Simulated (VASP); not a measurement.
A convergence study with VASP on HfC (rock salt): a few settings are varied, all else stays as given below, so the limit is that of these other settings. The cell's lengths are 1 % over those of the tabulated start and one atom is moved, so it is off equilibrium.

```yaml
crystal:
  lattice:
    - [0.00000, 2.34320, 2.34320]
    - [2.34320, 0.00000, 2.34320]
    - [2.34320, 2.34320, 0.00000]
  atoms:
    - { symbol: Hf, position: [0.00000, 0.00000, 0.00000] }
    - { symbol: C, position: [0.48707, 0.51293, 0.51293] }
```

All values below come from PBE GGA, VASP's PBE PAW potentials (set 64) (plane waves; VASP). The last row used: LREAL = Auto, 700 eV cut-off, 11×11×11 Γ-centred mesh, first-order Methfessel-Paxton smearing of 0.10 eV, potentials Hf_pv C.

```csv
setting,E (eV/atom),pressure (GPa),largest force (eV/Å),plane waves
"ENCUT = 400, LREAL = .FALSE., PREC = Normal",-10.5136,-6.25,0.401,487
"ENCUT = 500, LREAL = .FALSE., PREC = Normal",-10.5105,-5.39,0.401,666
"ENCUT = 600, LREAL = .FALSE., PREC = Normal",-10.5109,-5.48,0.401,881
"ENCUT = 700, LREAL = .FALSE., PREC = Normal",-10.5120,-5.51,0.401,1092
"ENCUT = 500, LREAL = .FALSE., PREC = Accurate",-10.5104,-5.40,0.401,666
"ENCUT = 600, LREAL = .FALSE., PREC = Accurate",-10.5109,-5.47,0.401,881
"ENCUT = 400, LREAL = Auto, PREC = Normal",-10.5135,-6.24,0.403,487
"ENCUT = 500, LREAL = Auto, PREC = Normal",-10.5104,-5.33,0.392,666
"ENCUT = 600, LREAL = Auto, PREC = Normal",-10.5110,-5.45,0.401,881
"ENCUT = 700, LREAL = Auto, PREC = Normal",-10.5122,-5.48,0.399,1092
"ENCUT = 400, LREAL = Auto, PREC = Accurate",-10.5131,-6.30,0.402,487
"ENCUT = 500, LREAL = Auto, PREC = Accurate",-10.5105,-5.42,0.405,666
"ENCUT = 600, LREAL = Auto, PREC = Accurate",-10.5112,-5.47,0.401,881
"ENCUT = 700, LREAL = Auto, PREC = Accurate",-10.5123,-5.51,0.402,1092
```

Left out are rungs that failed or repeat a setting and relaxations that didn't move; long series are thinned to 24 rows.

The compound is HfC in the rock salt structure. The cell was not relaxed at this level, it is distorted from the ideal structure.
